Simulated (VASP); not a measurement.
OSZICAR of a VASP run on Pd:

**OSZICAR**
```
       N       E                     dE             d eps       ncg     rms          rms(c)
DAV:   1     0.543958755576E+03    0.54396E+03   -0.39142E+04 12328   0.133E+03
DAV:   2    -0.302375801808E+02   -0.57420E+03   -0.54795E+03 13136   0.332E+02
DAV:   3    -0.490754503190E+02   -0.18838E+02   -0.17847E+02 13280   0.618E+01
DAV:   4    -0.493197541514E+02   -0.24430E+00   -0.24337E+00 12830   0.696E+00
DAV:   5    -0.493235089028E+02   -0.37548E-02   -0.37544E-02 13178   0.901E-01    0.235E+01
DAV:   6    -0.468956432437E+02    0.24279E+01   -0.80007E+00 12486   0.156E+01    0.115E+01
DAV:   7    -0.468029774842E+02    0.92666E-01   -0.21557E-01 13280   0.213E+00    0.489E+00
DAV:   8    -0.547110438819E+02   -0.79081E+01   -0.23290E+01 16566   0.373E+01    0.215E+01
DAV:   9    -0.468773200649E+02    0.78337E+01   -0.12928E+01 16392   0.247E+01    0.440E+00
DAV:  10    -0.467842738573E+02    0.93046E-01   -0.53545E-01 12872   0.400E+00    0.218E+00
DAV:  11    -0.468130758530E+02   -0.28802E-01   -0.39120E-01 13136   0.319E+00    0.295E+00
DAV:  12    -0.467628934420E+02    0.50182E-01   -0.14789E-01 13404   0.206E+00    0.565E-01
DAV:  13    -0.467619540068E+02    0.93944E-03   -0.11643E-02 13078   0.715E-01    0.379E-01
DAV:  14    -0.467619777747E+02   -0.23768E-04   -0.26937E-03 13184   0.335E-01    0.392E-01
DAV:  15    -0.467612716752E+02    0.70610E-03   -0.38066E-03 13560   0.288E-01    0.473E-02
DAV:  16    -0.467612986773E+02   -0.27002E-04   -0.41560E-04 12514   0.909E-02    0.946E-02
DAV:  17    -0.467612686824E+02    0.29995E-04   -0.28843E-04  7370   0.742E-02    0.335E-02
DAV:  18    -0.467612640075E+02    0.46750E-05   -0.27080E-05  6578   0.297E-02
   1 F= -.46761264E+02 E0= -.46757175E+02  d E =-.122669E-01
```

Which electronic solver shows in the log?

It is blocked Davidson (ALGO = Normal, or the opening steps of other solvers). The INCAR had ALGO = Normal.

Can the final energy be trusted as converged?

The calculation finished and met its thresholds. It stopped with EDIFF = 1E-5, NELM = 100 (PBE GGA, plane waves, VASP's PBE PAW potentials (set 64)).

The cell is a supercell of nine atoms, built from Pd (fcc) with (111) planes slid along <112> and the atoms not relaxed, so the energy is not that of the perfect crystal.
